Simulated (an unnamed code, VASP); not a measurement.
# SnSe in two plane-wave programs, part 2 of 2

Aim: how closely do two programs agree when they are given the same cell, functional and k mesh? The cell is generated by rule, not measured, and may not be a known phase. The cell is taken from a series of runs on this material, whose earlier steps may have relaxed or scaled it; both programs get it as it stands.

VASP 6.6.1 and the unnamed code.

So far: The structure; VASP: zone-centre phonons, PBEsol.

The structure was built from a prototype and need not be the compound's stable phase.

## (3) the unnamed code: zone-centre phonons, PBEsol

Level of this step: the unnamed code beside VASP: Kohn-Sham DFT, plane waves, PBEsol (unnamed code).

The unnamed code runs on its default PAW (the set named soft_2) files.

The same cell, functional, mesh and smearing now go to the unnamed code, which takes its cutoff from its data sets.

Input file input.yaml:

```yaml
crystal:
  lattice:
    - [3.8870539289, 0.0, 0.0]
    - [0.0, 1.9671326347, 3.4090353021]
    - [0.0, -1.9671326347, 3.4090353021]
  atoms:
    - { symbol: Sn, position: [0.5, 0.9583413699, 0.9583413699] }
    - { symbol: Se, position: [0.0, 0.2916586301, 0.2916586301] }
kpoints:
  mp_grid: { grid: [10, 12, 12] }
hamiltonian:
  xc: pbesol
scf:
  occupations: { method: methfessel_paxton, width: 0.15 }
output:
  eigenvalues: true
phonons:
  method: dfpt
```

Run with:

```bash
$ dft run input.yaml --threads 4 --pin off --max-ram 7168MiB --backend cpu --events-out ev --progress --plain --runs-dir out
```

Numbers of over 12 decimals in the logs are rounded to 6 here.

The program printed:

```text
zone centre: on kpoints.mp_grid the ground state, and the responses unless they are solved on pairs of k-points, stand on 258 of the mesh's 1440 k-points, reduced under 4 symmetry operations, with k and −k counted as one. Each operation leaves every solved displacement unchanged or reverses it
Engine: dft, aarch64-unknown-linux-gnu
Pseudopotentials: kind: paw
Pseudopotential: Sn, paw, valence charge 14, recommended cutoff 420 eV (normal), Sn.paw
Pseudopotential: Se, paw, valence charge 16, recommended cutoff 420 eV (normal), Se.paw
Functional definition: PBEsol
  exchange = pbesol_x
  correlation = pbesol_c
Crystal: 2 atoms, lattice volume = 52.133 Å³
Basis set: ecut = 420 eV, 1057 PW (Γ), exchange–correlation on 54×54×54 points (8 copies of the dense FFT grid, shifted against one another)
Bands: 19, of which v1, the nominal top of the filled ones, is band 15 counted from 1 (14 counted from 0)
Symmetry: 4 space group operations
k-points: 258 of 1440 (time reversal used)
Non-local potential: Sn, projectors of the file, l = 0: 2, l = 1: 2, l = 2: 2, l = 3: 2
Non-local potential: Se, projectors of the file, l = 0: 2, l = 1: 2, l = 2: 3, l = 3: 1
PAW form: soft (Blöchl's): semilocal exchange-correlation on the pseudo side does not see the compensation charge
PAW frozen core: Sn, regenerated for the run's functional, and the local potential with it (the file was generated under x = pbe(κ = 0.804, μ = 0.219515), c = pbe(β = 0.066725))
PAW frozen core: Se, regenerated for the run's functional, and the local potential with it (the file was generated under x = pbe(κ = 0.804, μ = 0.219515), c = pbe(β = 0.066725))
PAW one-centre angular grid: Sn, 590 points (default); XC on 64 Gauss nodes
PAW one-centre angular grid: Se, 590 points (default); XC on 64 Gauss nodes
Initial density: superposition of atomic densities (neutral atoms: chi_scale 0, normalization atom), corrected by the library's trained network
Initial wavefunctions: pseudopotential atomic-orbital guess
Functional: x = pbesol(κ = 0.804, μ = 0.123457), c = pbesol(β = 0.046)
SCF iter   1: F=—  HF=-11374.610766 eV  |F-HF|=—  |Δ(HF+E_count)|=         —  Δρ=3.56e-3  dr2=9.64e-3  ethr=1.77e-3  ⟨swp⟩=5.3  Hψ=23191  notcnv=0
preconditioner: auto → Kerker (q_TF=auto, 2.488 Å⁻¹)  [metal: Δε(μ)=0.001 eV  Ē_g=17.418 eV  σ=0.150 eV  W_gap=0.01  n_scr=20 (ndim 8)  ℏωp=23.0 eV  f_vac=0.005  D(μ)=0.63/eV (n_scr^D=0)]
SCF iter   2: F=—  HF=-11374.607563 eV  |F-HF|=—  |Δ(HF+E_count)|=   3.20e-3  S|Δr|=    0.00e0  Δρ=1.93e-3  dr2=2.76e-3  ethr=3.21e-5  ⟨swp⟩=2.0  Hψ=7292  notcnv=0
SCF iter   3: F=—  HF=-11374.607208 eV  |F-HF|=—  |Δ(HF+E_count)|=   3.55e-4  S|Δr|=    0.00e0  Δρ=5.58e-4  dr2=2.21e-4  ethr=9.20e-6  ⟨swp⟩=2.8  Hψ=7505  notcnv=0
SCF iter   4: F=—  HF=-11374.607197 eV  |F-HF|=—  |Δ(HF+E_count)|=   1.15e-5  S|Δr|=    0.00e0  Δρ=1.95e-4  dr2=2.38e-5  ethr=7.35e-7  ⟨swp⟩=2.4  Hψ=7441  notcnv=0
SCF iter   5: F=—  HF=-11374.607197 eV  |F-HF|=—  |Δ(HF+E_count)|=   1.70e-7  S|Δr|=    0.00e0  Δρ=6.60e-5  dr2=4.24e-6  ethr=7.92e-8  ⟨swp⟩=2.0  Hψ=8082  notcnv=0
SCF iter   6: F=—  HF=-11374.607197 eV  |F-HF|=—  |Δ(HF+E_count)|=   2.75e-7  S|Δr|=    0.00e0  Δρ=2.32e-5  dr2=4.15e-7  ethr=1.41e-8  ⟨swp⟩=2.0  Hψ=8773  notcnv=0
SCF iter   7: F=—  HF=-11374.607198 eV  |F-HF|=—  |Δ(HF+E_count)|=   2.41e-7  S|Δr|=    0.00e0  Δρ=1.16e-5  dr2=7.05e-8  ethr=1.38e-9  ⟨swp⟩=2.0  Hψ=8775  notcnv=0
SCF iter   8: F=—  HF=-11374.607198 eV  |F-HF|=—  |Δ(HF+E_count)|=   4.35e-8  S|Δr|=    0.00e0  Δρ=2.72e-6  dr2=5.65e-9  ethr=2.35e-10  ⟨swp⟩=2.0  Hψ=8773  notcnv=0
SCF iter   9: F=—  HF=-11374.607198 eV  |F-HF|=—  |Δ(HF+E_count)|=  7.49e-10  S|Δr|=    0.00e0  Δρ=5.48e-7  dr2=2.65e-10  ethr=1.88e-11  ⟨swp⟩=2.8  Hψ=8761  notcnv=0
SCF iter  10: F=—  HF=-11374.607198 eV  |F-HF|=—  |Δ(HF+E_count)|=  2.91e-11  S|Δr|=    0.00e0  Δρ=1.30e-7  dr2=1.49e-11  ethr=1.00e-12  ⟨swp⟩=2.3  Hψ=7221  notcnv=0
SCF iter  11: F=-11374.607198 eV  HF=-11374.607198 eV  |F-HF|=3.64e-12  |Δ(HF+E_count)|=  3.64e-12  S|Δr|=    0.00e0  Δρ=4.17e-8  dr2=1.32e-12  ethr=1.00e-12  ⟨swp⟩=5.4  Hψ=19056  notcnv=0
SCF 1 converged in 11 iterations: F = -11374.607198 eV  dr2 = 1.32e-12
  greatest PAW one-centre occupation: 1.000 electrons in one spin orbital (limit 2), on the Se atom at site 1 (counted from 0), in its partial waves of l = 2
DFPT response loops at Γ: preconditioner auto → Kerker (q_TF=auto, 2.488 Å⁻¹) (partly filled bands, converged f_vac=0.005); β = 1.00, the filter's whole step (`scf.mixing.beta` (0.50) is not read by the response loops under this deck's `scf.mixing.preconditioner`; to damp them name `kerker` or `kerker_dos`, under which they read `scf.mixing.beta`, and type it under 1.00, their step now; both keys bind the ground state too); Broyden in place of MSR1
SCF converged after 11 iterations
Stability not checked: this state was not tested for a lower state beside it, because cold or Methfessel-Paxton smearing, or corrected tetrahedra, fill the levels in a way that the test cannot read (fill_not_monotonic; see scf.lower_state_search)
Free energy (F): -11374.607198 eV
Harris-Foulkes:  -11374.607198 eV  (|F-HF|=3.64e-12)
Internal energy: -11374.607961 eV  (E = F + TS)
E sigma→0 (E₀):  -11374.607388 eV
Entropy (-TS):   0.000763 eV (0.382 meV/atom)
Fermi energy:    9.474858 eV
--- Per-component energies (eV) ---
  E_band       = -462.865776
  E_kinetic    = 304.277891
  E_local      = -3259.200704  (includes V_loc(G=0)·N_el)
  E_nonlocal   = -623.540443
  E_hartree    = 1721.521634
  E_xc         = -483.525620
  E_vxc        = -195.855059  (∫ρ·V_xc dr)
  E_paw        = -5929.634078  (= ΣΔE_a)
  E_vpaw       = -131.590134  (= ΣTr[D̂ρ^β])
  E_aug_tail   = -0.000598  (compensation charges beyond the density's cutoff)
  E_ewald      = -3105.799333
  E_core_change = 1.293290  (= ΣΔE_core)
  E_smearing   = 0.000763  (= −TS)
  E_closure    = 0.000000  (closes the sum)
  Σ components = -11374.607198   (vs F -11374.607198, Δ=0.00e0)
--- Band table (eV; the first three rows and the last of 258) ---
  k-point 0: bands = [... 11 lower, 4.1074, 6.3969, 7.8056, 7.8082, 12.7159, 12.7209, 13.5779, 15.8704]
  k-point 1: bands = [... 11 lower, 3.9470, 6.4657, 7.6877, 7.7757, 12.3735, 12.9109, 13.8514, 15.5542]
  k-point 2: bands = [... 11 lower, 3.5035, 6.6653, 7.3997, 7.7207, 11.7770, 13.3944, 14.4806, 14.8007]
  k-point 257: bands = [... 11 lower, 2.9329, 4.5359, 4.8736, 7.8387, 11.0282, 12.0561, 12.0789, 18.6614]
--- Phonons (Γ-DFPT): 6 representative perturbations + reference, on 258 of 1440 k-points (Σ response iterations 18) ---
  k mesh reduced under 4 symmetry operations, with k and −k counted as one. Each operation leaves every solved displacement unchanged or reverses it
  ASR residual: 1.197e-5 → 0.000e0 eV/Å²; symmetrization residual: 5.359e-6 eV/Å²
  ASR residual per site (eV/Å²): 6.26e-6 1.20e-5
  Γ frequencies (cm⁻¹): -71.13 0.00 0.00 0.00 103.69 103.69
  non-analytic LO–TO correction: not included (Born effective charges unavailable; polar crystals: no LO–TO splitting at Γ)
```

Wall time 40 s (4 threads of Arm Neoverse V2, shared host).

Reading the cycles: dr2 is the Hartree energy of the density residual (eV), the measure of convergence; HF is the Harris–Foulkes estimate of the energy, which meets the free energy F at convergence.

## (4) Comparison

Known differences besides the PAW data sets themselves: the data sets hold 30 valence electrons in the unnamed code (default PAW (the set named soft_2) files) and 20 in VASP; the cutoff is 420 eV in the unnamed code and 500 eV in VASP; the unnamed code makes its cores anew for this functional, VASP keeps those of its PBE data sets. Total energies have different zeros and are not compared.

The two programs side by side:

```tsv
quantity	unnamed code	VASP	difference
mode 1 (cm⁻¹)	-71.1	-69.2	+2.80 %
mode 5 (cm⁻¹)	103.7	104.5	-0.76 %
mode 6 (cm⁻¹)	103.7	104.6	-0.91 %
```

## (5) Results

```json
{
  "difference in mode 1 (zone-centre phonons, PBEsol)": "2.8 %"
}
```

In words: The difference in mode 1 is 2.8 % (zone-centre phonons, PBEsol), within the 3 % picked in this series as the mark of a large difference. How closely two codes agree says nothing of how well the functional describes the real material.

[Lines on the potential files, build, host, timing and source positions are cut from VASP's logs without a mark.]

[Logs are printed without paths, hosts, clocks, repeated set-up lines and the standing remarks that a program may print on its own settings, such as how far it seeks lower states.]

[Hosts, paths, dates, database ids (printed as entryN), source tags and the programs' standing remarks are cut or masked in the printed files.]
